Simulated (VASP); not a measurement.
```
BN
1.0
    1.25126    -2.18551     0.00000
    1.25126     2.18551     0.00000
    0.00000     0.00000     6.84816
B N
2 2
Cartesian
  1.25126   0.72850   1.71204
  1.25126  -0.72850   5.13612
  1.25126  -0.72850   1.71204
  1.32557   0.72850   5.13612
```

Method: PBE GGA, VASP's PBE PAW potentials (set 64) (plane waves; VASP). Settings: 520 eV cut-off, 9×9×3 Γ-centred mesh, Gaussian smearing of 0.050 eV, potentials B N.

Task: Give the stress tensor in GPa (positive for a compressed cell).

Result: 
```
 4.73   4.04   0.00
 4.04  -2.01   0.00
 0.00   0.00   1.89
```
The pressure is its mean diagonal, 1.53 GPa.

The compound is BN in the hex structure. The cell was not relaxed at this level.
